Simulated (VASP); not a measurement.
The input files of a VASP run:

KPOINTS:
```
Automatic mesh
0
Gamma
7 7 7
0 0 0
```

### INCAR
```
SYSTEM  =  TaRh3
PREC  =  Accurate; ENCUT  =  250; LREAL  =  .FALSE.
LASPH  =  .TRUE.
EDIFF  =  1E-6; NELM  =  100; ALGO  =  Normal
LMAXMIX  =  6
ISMEAR  =  1; SIGMA  =  0.1
GGA  =  PE
ISIF  =  2
LWAVE  =  .FALSE.; LCHARG  =  .FALSE.
```

File POSCAR:
```
TaRh3
1
    3.8697800000     0.0000000000     0.0000000000
    0.0000000000     3.8697800000     0.0000000000
    0.0000000000     0.0000000000     3.8697800000
Ta Rh
1 3
Direct
  0.0000000000   0.0000000000   0.0000000000
  0.0000000000   0.5000000000   0.5000000000
  0.5000000000   0.0000000000   0.5000000000
  0.5000000000   0.5000000000   0.0000000000
```

POTCAR, in this order: Ta_pv Rh_pv (PBE.64 set). Program: vasp_std.

Question: Translate this PBE calculation to the unnamed code.

Answer: One equivalent input (not run):
Unnamed-code input:
```yaml
crystal:
  lattice:
    - [3.8697800, 0.0000000, 0.0000000]
    - [0.0000000, 3.8697800, 0.0000000]
    - [0.0000000, 0.0000000, 3.8697800]
  atoms:
    - { symbol: Ta, position: [0.0000000, 0.0000000, 0.0000000] }
    - { symbol: Rh, position: [0.0000000, 0.5000000, 0.5000000] }
    - { symbol: Rh, position: [0.5000000, 0.0000000, 0.5000000] }
    - { symbol: Rh, position: [0.5000000, 0.5000000, 0.0000000] }
kpoints:
  mp_grid: { grid: [7, 7, 7] }
hamiltonian:
  xc: pbe
  pseudopotentials: { kind: paw }
scf:
  occupations: { method: methfessel_paxton, width: 0.1 }
  max_iter: 100
output: { forces: true, stress: true, eigenvalues: true }
```
What does not carry over: each code has its own PAW files, so the cut-off isn't converted (ENCUT is set for VASP's; basis.ecutwfc is left out, and the unnamed code then takes the one that its files recommend); the unnamed code stops its SCF on the density residual and VASP on the energy change (EDIFF).

The structure comes from a computed database's TaRh3 entry (Pm-3m); how it stands against other phases isn't given here. The cell was not relaxed at this level. The run is one of a series of settings (ENCUT = 250 against the base run), some of them coarse on purpose.
